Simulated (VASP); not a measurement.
# InGaAg2S4 (P1) in VASP: single point with HSE06

Aim: the single point of InGaAg2S4 with HSE06.

Program: VASP 6.6.1. These are calculated values, not measurements. Logs are shortened: lines on timing, memory, paths and dates and some standing lists are left out, and cuts for length are marked.

## (1) The cell of the first run

The typed cell holds 64 atoms: a = 11.450 Å, b = 11.454 Å, c = 10.903 Å, α = 90.00°, β = 90.00°, γ = 90.00°.

## (2) Single point, HSE06

Contents of POSCAR:

```
InGaAg2S4
1.0
   11.4500190000     -0.0000800000     -0.0000780000
   -0.0000800000     11.4541140000     -0.0000780000
   -0.0000730000     -0.0000730000     10.9034840000
Ag Ga In S
16 8 8 32
Direct
    0.9967550000      0.9993680000      0.0005940000
    0.0046040000      0.4994520000      0.9883800000
    0.5012860000      0.0119800000      0.0161050000
    0.4991590000      0.4896970000      0.0052560000
    0.9972170000      0.2494190000      0.2559370000
    0.0066180000      0.7501970000      0.2603160000
    0.4973460000      0.2500330000      0.2330330000
    0.5060060000      0.7521680000      0.2580860000
    0.2508010000      0.0040530000      0.7439530000
    0.2405870000      0.5014700000      0.7607060000
    0.7569660000      0.0005730000      0.7465750000
    0.7527020000      0.4986690000      0.7589450000
    0.2475060000      0.2443310000      0.5079370000
    0.2538720000      0.7480430000      0.4952860000
    0.7558870000      0.2477650000      0.5055590000
    0.7469180000      0.7611200000      0.4986520000
    0.9965460000      0.9992880000      0.5034620000
    0.5025250000      0.0047550000      0.4952530000
    0.2450920000      0.4947410000      0.2448840000
    0.7550040000      0.0040670000      0.2540550000
    0.2416470000      0.2477520000      0.9982120000
    0.7579840000      0.2466220000      0.9992690000
    0.9972180000      0.2440130000      0.7511760000
    0.0018340000      0.7552600000      0.7467710000
    0.0041840000      0.5002050000      0.5045210000
    0.4971670000      0.4958580000      0.4952030000
    0.2498900000      0.0068220000      0.2540090000
    0.7519810000      0.4940490000      0.2454830000
    0.2469430000      0.7481500000      0.9998440000
    0.7522210000      0.7573740000      0.0005790000
    0.4985830000      0.2457170000      0.7546230000
    0.5020830000      0.7547840000      0.7449330000
    0.1292220000      0.1304140000      0.1187230000
    0.1279610000      0.6162790000      0.1307000000
    0.6503170000      0.1269690000      0.1270090000
    0.6273460000      0.6244500000      0.1222670000
    0.1041090000      0.1232890000      0.6247330000
    0.1194570000      0.6351510000      0.6327390000
    0.6154780000      0.1173140000      0.6195670000
    0.6246600000      0.6219620000      0.6217330000
    0.3514950000      0.3712710000      0.1190610000
    0.3699710000      0.8745300000      0.1288710000
    0.8726230000      0.3675110000      0.1129340000
    0.8693810000      0.8811620000      0.1393290000
    0.3841370000      0.1233860000      0.3808950000
    0.3659330000      0.6113620000      0.3606070000
    0.8767060000      0.1097490000      0.3791490000
    0.8720150000      0.6194560000      0.3777660000
    0.1315980000      0.3808680000      0.3702220000
    0.1198140000      0.8893600000      0.3860030000
    0.6251440000      0.3687910000      0.3718340000
    0.6253520000      0.8960890000      0.3719150000
    0.1219070000      0.3528790000      0.8701100000
    0.1186020000      0.8689180000      0.8669910000
    0.6333820000      0.3602160000      0.8853330000
    0.6223510000      0.8811560000      0.8766420000
    0.3741770000      0.3757370000      0.6310810000
    0.3845010000      0.8841340000      0.6102450000
    0.8858400000      0.3676000000      0.6350220000
    0.8894140000      0.8739730000      0.6233980000
    0.3646050000      0.1305600000      0.8860960000
    0.3784550000      0.6273300000      0.8744730000
    0.8747320000      0.1358410000      0.8732790000
    0.8830730000      0.6404240000      0.8663460000
```

Contents of INCAR.step1:

```
PREC = Accurate ; ENCUT = 520
EDIFF = 1E-5 ; ISMEAR = -1
SIGMA = 0.05 ; LREAL = Auto
LASPH = True ; NELM = 100
ALGO = Normal ; ISIF = 2
LWAVE = True ; LCHARG = False
GGA = PE ; NBANDS = 326
LUSENCCL = False
```

Contents of INCAR.step2:

```
PREC = Accurate ; ENCUT = 520
EDIFF = 1E-7 ; ISMEAR = -1
SIGMA = 0.05 ; LREAL = Auto
LASPH = True ; NELM = 100
ALGO = Normal ; ISIF = 2
LWAVE = False ; LCHARG = False
GGA = PE ; LHFCALC = True
HFSCREEN = 0.2079 ; PRECFOCK = Fast
ISTART = 1 ; NBANDS = 326
LUSENCCL = False
```

Contents of KPOINTS:

```
Automatic mesh
0
Gamma
  1 1 1
```

Potentials or basis: VASP PAW PBE potentials, release 64 (Ag, Ga_d, In_d, S).

Run with:

```console
cat potpaw_PBE.64/Ag/POTCAR potpaw_PBE.64/Ga_d/POTCAR potpaw_PBE.64/In_d/POTCAR potpaw_PBE.64/S/POTCAR > POTCAR
cp INCAR.step1 INCAR
mpirun -np 1 vasp_gam > vasp.out
cp INCAR.step2 INCAR
mpirun -np 1 vasp_gam > vasp.out
```

OUTCAR:

```text
PREC = Accurate
   ENCUT = 520
   EDIFF = 1E-7
   ISMEAR = -1
   LREAL = Auto
   LASPH = True
   NELM = 100
   ISIF = 2
   GGA = PE
   LHFCALC = True
   HFSCREEN = 0.2079
   PRECFOCK = Fast
   ISTART = 1

 ion  position               nearest neighbor table
   1  0.997  0.999  0.001-  33 2.49  44 2.50  54 2.51  63 2.51
   2  0.005  0.499  0.988-  34 2.49  53 2.51  64 2.51  43 2.53
   3  0.501  0.012  0.016-  35 2.47  42 2.50  61 2.51  56 2.55
   4  0.499  0.490  0.005-  36 2.48  41 2.50  55 2.50  62 2.54
   5  0.997  0.249  0.256-  49 2.49  47 2.50  43 2.51  33 2.53
   6  0.007  0.750  0.260-  50 2.47  48 2.50  34 2.51  44 2.54
[... 17 lines left out ...]
  24  0.002  0.755  0.747-  54 2.28  38 2.29  64 2.30  60 2.31
  25  0.004  0.500  0.505-  48 2.46  38 2.47  49 2.48  59 2.48
  26  0.497  0.496  0.495-  57 2.46  51 2.46  40 2.47  46 2.48  28 3.99
  27  0.250  0.007  0.254-  42 2.46  45 2.46  33 2.47  50 2.47
  28  0.752  0.494  0.245-  48 2.46  51 2.46  36 2.46  43 2.47  26 3.99
  29  0.247  0.748  1.000-  62 2.46  42 2.46  54 2.48  34 2.48
  30  0.752  0.757  0.001-  56 2.46  44 2.47  36 2.47  64 2.49  32 4.00
  31  0.499  0.246  0.755-  57 2.46  39 2.47  55 2.48  61 2.48
  32  0.502  0.755  0.745-  56 2.46  40 2.47  62 2.48  58 2.48  30 4.00
  33  0.129  0.130  0.119-  21 2.28  27 2.47   1 2.49   5 2.53
  34  0.128  0.616  0.131-  19 2.30  29 2.48   2 2.49   6 2.51
  35  0.650  0.127  0.127-  20 2.31  22 2.31   3 2.47   7 2.53
  36  0.627  0.624  0.122-  28 2.46  30 2.47   4 2.48   8 2.50
  37  0.104  0.123  0.625-  17 2.30  23 2.30  13 2.50   9 2.53
  38  0.119  0.635  0.633-  24 2.29  25 2.47  10 2.49  14 2.51
[... 24 lines left out ...]
  63  0.875  0.136  0.873-  23 2.30  22 2.30  11 2.48   1 2.51
  64  0.883  0.640  0.866-  24 2.30  30 2.49  12 2.50   2 2.51

  LATTYP: Found a simple monoclinic cell.
 ALAT       =    15.8141096531
 B/A-ratio  =     0.7240381692
 C/A-ratio  =     1.5576116622
 COS(beta)  =    -0.9472110287

  Lattice vectors:

 A1 = (   0.0000070000, -11.4541870000,  10.9035620000)
 A2 = ( -11.4500190000,   0.0000800000,   0.0000780000)
 A3 = (   0.0000660000,  11.4542600000, -21.8070460000)

Analysis of symmetry for initial positions (statically):
=====================================================================
 Subroutine PRICEL returns:
 Original cell was already a primitive cell.

 Routine SETGRP: Setting up the symmetry group for a
 simple monoclinic supercell.

 Subroutine GETGRP returns: Found  1 space group operations
 (whereof  1 operations were pure point group operations)
 out of a pool of  4 trial point group operations.

The static configuration has the point symmetry C_1 .

Analysis of symmetry for dynamics (positions and initial velocities):
=====================================================================
 Subroutine PRICEL returns:
 Original cell was already a primitive cell.

 Routine SETGRP: Setting up the symmetry group for a
 simple monoclinic supercell.

 Subroutine GETGRP returns: Found  1 space group operations
 (whereof  1 operations were pure point group operations)
 out of a pool of  4 trial point group operations.

The dynamic configuration has the point symmetry C_1 .

 Subroutine INISYM returns: Found  1 space group operations
 (whereof  1 operations are pure point group operations),
 and found     1 'primitive' translations

----------------------------------------------------------------------------------------

                                     Primitive cell

  volume of cell :    1429.9900

  direct lattice vectors                    reciprocal lattice vectors
    11.450019000 -0.000080000 -0.000078000     0.087336100  0.000000610  0.000000585
    -0.000080000 11.454114000 -0.000078000     0.000000610  0.087304876  0.000000585
    -0.000073000 -0.000073000 10.903484000     0.000000625  0.000000625  0.091713805

  length of vectors
    11.450019001 11.454114001 10.903484000     0.087336100  0.087304876  0.091713805

  position of ions in fractional coordinates (direct lattice)
     0.996755000  0.999368000  0.000594000
     0.004604000  0.499452000  0.988380000
     0.501286000  0.011980000  0.016105000
     0.499159000  0.489697000  0.005256000
     0.997217000  0.249419000  0.255937000
     0.006618000  0.750197000  0.260316000
[... 56 lines left out ...]
     0.874732000  0.135841000  0.873279000
     0.883073000  0.640424000  0.866346000

  ion indices of the primitive-cell ions
   primitive index   ion index
                 1           1
                 2           2
                 3           3
                 4           4
                 5           5
                 6           6
[... 56 lines left out ...]
                63          63
                64          64

----------------------------------------------------------------------------------------

 KPOINTS: Automatic mesh

Automatic generation of k-mesh.
 Grid dimensions read from file:
 generate k-points for:    1    1    1

 Generating k-lattice:

  Cartesian coordinates                     Fractional coordinates (reciprocal lattice)
     0.087336100  0.000000610  0.000000585     1.000000000  0.000000000 -0.000000000
     0.000000610  0.087304876  0.000000585     0.000000000  1.000000000  0.000000000
     0.000000625  0.000000625  0.091713805     0.000000000 -0.000000000  1.000000000

  Length of vectors
     0.087336100  0.087304876  0.091713805

  Shift w.r.t. Gamma in fractional coordinates (k-lattice)
     0.000000000  0.000000000  0.000000000

 Subroutine IBZKPT returns following result:
 ===========================================

 Found      1 irreducible k-points:

 Following reciprocal coordinates:
            Coordinates               Weight
  0.000000  0.000000  0.000000      1.000000
   k-points           NKPTS =      1   k-points in BZ     NKDIM =      1   number of bands    NBANDS=    326
   number of dos      NEDOS =    301   number of ions     NIONS =     64
   total plane-waves  NPLWV = 680400
   dimension x,y,z NGX =    90 NGY =   90 NGZ =   84
   dimension x,y,z NGXF=   180 NGYF=  180 NGZF=  168
   ions per type =              16   8   8  32
   NGX,Y,Z   is equivalent  to a cutoff of  13.07, 13.06, 12.81 a.u.
   NGXF,Y,Z  is equivalent  to a cutoff of  26.13, 26.13, 25.62 a.u.
 SYSTEM =  unknown system
   PREC   = accura    normal or accurate (medium, high low for compatibility)
   ISTART =      1    job   : 0-new  1-cont  2-samecut
   ICHARG =      0    charge: 1-file 2-atom 10-const
   ISPIN  =      1    spin polarized calculation?
   LNONCOLLINEAR =      F non collinear calculations
   LSORBIT =      F    spin-orbit coupling
   LASPH  =      T    aspherical Exc in radial PAW
   ENCUT  =  520.0 eV  38.22 Ry    6.18 a.u.  21.29 21.30 20.27*2*pi/ulx,y,z
   NELM   =    100;   NELMIN=  2; NELMDL=  0     # of ELM steps
   EDIFF  = 0.1E-06   stopping-criterion for ELM
   LREAL  =      T    real-space projection
   EDIFFG = 0.1E-05   stopping-criterion for IOM
   NSW    =      0    number of steps for IOM
   IBRION =     -1    ionic relax: 0-MD 1-quasi-New 2-CG
   NFREE  =      0    steps in history (QN), initial steepest desc. (CG)
   ISIF   =      2    stress and relaxation
   ISYM   =      3    0-nonsym 1-usesym 2-fastsym
   POTIM  = 0.5000    time-step for ionic-motion
   TEBEG  =    0.0;   TEEND  =   0.0 temperature during run
   PSTRESS=    0.0 pullay stress
   NELECT =     576.0000    total number of electrons
   NUPDOWN=      -1.0000    fix difference up-down
   EMIN   =  10.00;   EMAX   =-10.00  energy-range for DOS
   EFERMI =   0.00;   METHOD = LEGACY
   ISMEAR =    -1;   SIGMA  =   0.05  broadening in eV -4-tet -1-fermi 0-gaus
   EFERMI_NEDOS =   21; number of points for ismear=-14 and -15
   IALGO  =     38    algorithm
   IMIX   =      1    mixing-type and parameters
     AMIX     =   0.40;   BMIX     =  1.00
     AMIX_MAG =   1.60;   BMIX_MAG =  1.00
  volume/ion in A,a.u.               =      22.34       150.78
  Fermi-wavevector in a.u.,A,eV,Ry     =   1.209033  2.284740 19.888448  1.461760
  Thomas-Fermi vector in A             =   2.344622
   LORBIT       =      0    0 simple, 1 ext, 2 COOP (PROOUT), +10 PAW based schemes
   GGA     = PE    functional components
   LHFCALC =     T    Hartree Fock is set to
   PRECFOCK=fast      Normal, Fast or Accurate (Low or Medium for compatibility)
   ENCUT4O =  -1.0   cutoff for four orbital integrals eV
   NKREDX  =     1    reduce k-point grid by
   NKREDY  =     1    reduce k-point grid by
   NKREDZ  =     1    reduce k-point grid by
   AEXX    =    0.2500 exact exchange contribution
   HFSCREEN=    0.2079 screening length (either q_TF or 0.3 A-1)
   HFSCREENC=   0.2079 screening length for correlation (either q_TF or 0.3 A-1)
   ENCUTFOCK=  -1.0 apply spherical cutoff to Coloumb kernel
   IVDW    =     0    specifies the selected vdW correction
   LEPSILON=     F    determine dielectric tensor
   LRPA    =     F    only Hartree local field effects (RPA)
 non-spin polarized calculation
  energy-cutoff  :      520.00
  volume of cell :     1429.99
 maximum number of plane-waves:     19289
 NGX is ok and might be reduce to    90
  NGX = 48; NGY = 48; NGZ = 42

 number of electron     576.0000004 magnetization

 Free energy of the ion-electron system (eV)
  ---------------------------------------------------
  ext. energy  EPLUGINS =         0.00000000
  ---------------------------------------------------
  free energy    TOTEN  =      -298.35849307 eV

  energy without entropy =     -298.35849300  energy(sigma->0) =     -298.35849304

 E-fermi :   4.6749     XC(G=0):  -7.9274

 val. band max:        3.7838981798   @ k =   0.0000   0.0000   0.0000
 cond. band min:       5.5643347156   @ k =   0.0000   0.0000   0.0000
 fundamental gap:      1.7804365358
 Fermi energy:         4.6749113675

 k-point     1 :       0.0000    0.0000    0.0000
  band No.  band energies     occupation
      1     -13.6286      2.00000
      2     -13.6154      2.00000
      3     -13.6029      2.00000
      4     -13.6025      2.00000
      5     -13.5979      2.00000
      6     -13.5909      2.00000
[... 292 lines left out ...]
    299       7.6549      0.00000
    300       7.6698      0.00000
 [bands above 300 left out]

------------------------ aborting loop because EDIFF is reached ----------------------------------------

  FORCE on cell =-STRESS in cart. coord.  units (eV):
  Direction    XX          YY          ZZ          XY          YZ          ZX
  --------------------------------------------------------------------------------------
  -------------------------------------------------------------------------------------
  Total       20.1204376     19.9403234     17.0510026      1.8884889      1.8037397      1.6465478
  in kB       22.5431710     22.3413690     19.1041405      2.1158849      2.0209309      1.8448112
  external PRESSURE =      21.3295602 kB  Pullay stress =       0.0000000 kB

 VOLUME and BASIS-vectors are now :
 -----------------------------------------------------------------------------
  energy-cutoff  :      520.00
  volume of cell :     1429.99
      direct lattice vectors                 reciprocal lattice vectors
    11.450019000 -0.000080000 -0.000078000     0.087336100  0.000000610  0.000000585
    -0.000080000 11.454114000 -0.000078000     0.000000610  0.087304876  0.000000585
    -0.000073000 -0.000073000 10.903484000     0.000000625  0.000000625  0.091713805

 POSITION                                       TOTAL-FORCE (eV/Angst)
 -----------------------------------------------------------------------------------
     11.41278     11.44680      0.00632        -0.043546     -0.047220     -0.050250
      0.05260      5.72071     10.77675        -0.044362     -0.023401     -0.061735
      5.73973      0.13718      0.17556        -0.035011     -0.022437     -0.023841
      5.71534      5.60900      0.05723        -0.049047     -0.037770     -0.041746
     11.41811      2.85678      2.79051        -0.052256     -0.044547     -0.014188
      0.07570      8.59282      2.83829        -0.024005     -0.034387     -0.054253
[... 56 lines left out ...]
     10.01562      1.55580      9.52170         0.037617      0.514001      0.048182
     10.11109      7.33536      9.44607         0.049257      0.535623      0.017385
 -----------------------------------------------------------------------------------
    total drift:                               -0.028409     -0.008698     -0.016022

  FREE ENERGIE OF THE ION-ELECTRON SYSTEM (eV)
  ---------------------------------------------------
  free  energy   TOTEN  =      -298.3584930723 eV

  energy  without entropy=     -298.3584930012  energy(sigma->0) =     -298.35849304
```

Wall time 9.3 min (1 × NVIDIA H100 80GB with 1 thread of Intel Xeon 8481C, shared host); peak memory 1.8 GiB.

What came out:

| Property | Result |
| --- | --- |
| Free energy | -298.3585 eV |
| Pressure | 2.1 GPa |
| Largest force | 0.547 eV/Å |
| Band gap on the k mesh | 1.78 eV |

Forces in eV/Å, atoms in the order of the input:
```
Ag  -0.044 -0.047 -0.050
Ag  -0.044 -0.023 -0.062
Ag  -0.035 -0.022 -0.024
Ag  -0.049 -0.038 -0.042
Ag  -0.052 -0.045 -0.014
Ag  -0.024 -0.034 -0.054
Ag  -0.041 -0.039 -0.081
Ag  -0.039 -0.053 -0.010
Ag  -0.031 -0.061 -0.052
Ag  -0.049 -0.035 -0.035
Ag  -0.030 -0.054 -0.060
Ag  -0.049 -0.043 -0.033
Ag  -0.061 -0.045 -0.042
Ag  -0.022 -0.045 -0.055
Ag  -0.042 -0.038 -0.030
Ag  -0.060 -0.030 -0.057
Ga  -0.013 -0.031 -0.019
Ga  -0.039 -0.007 -0.029
Ga  -0.044 -0.014 -0.031
Ga  -0.013 -0.038 -0.008
Ga  -0.022 -0.053 -0.033
Ga  -0.006 -0.038 -0.024
Ga  -0.042 -0.024 -0.014
Ga  -0.008 -0.029 -0.031
In  -0.074 -0.021 -0.016
In  -0.026 -0.051 -0.033
In  -0.019 -0.026  0.000
In  -0.062 -0.023 -0.046
In  -0.016 -0.024 -0.007
In  -0.041 -0.028 -0.008
In  -0.041 -0.048 -0.011
In  -0.029 -0.008  0.003
S    0.497  0.048  0.043
S    0.507  0.005  0.074
S    0.520  0.035  0.023
S    0.542  0.066  0.019
S   -0.447  0.041  0.031
S   -0.469  0.030  0.027
S   -0.430  0.052  0.042
S   -0.443  0.018 -0.004
S   -0.470  0.049  0.036
S   -0.464 -0.002  0.001
S   -0.410  0.046  0.020
S   -0.460  0.032  0.042
S    0.047 -0.446  0.023
S    0.031 -0.457 -0.007
S    0.031 -0.443  0.021
S    0.024 -0.463  0.027
S    0.072  0.494  0.044
S    0.010  0.504  0.073
S    0.023  0.508  0.048
S    0.058  0.532  0.010
S    0.040 -0.476  0.027
S    0.055 -0.424  0.031
S    0.038 -0.464  0.016
S   -0.001 -0.441  0.010
S    0.508  0.061  0.036
S    0.534  0.057  0.015
S    0.508  0.049  0.066
S    0.522  0.029  0.046
S    0.023  0.504  0.075
S    0.084  0.525  0.025
S    0.038  0.514  0.048
S    0.049  0.536  0.017
```

Stress tensor (GPa, compression positive):
```
2.25 0.21 0.18
0.21 2.23 0.20
0.18 0.20 1.91
```

Levels at points of the mesh, in eV from the valence-band top:
```csv
k point,band 285,band 286,band 287,band 288,band 289,band 290,band 291,band 292
"(0.00, 0.00, 0.00)",-0.36,-0.21,-0.20,0.00,1.78,3.15,3.16,3.17
```

Caveat: the k points lie up to 0.58 Å⁻¹ apart; the PAW data sets were made with another functional, which shifts forces and pressure a little; spin-orbit coupling is left out, which moves the levels of the heavy elements.
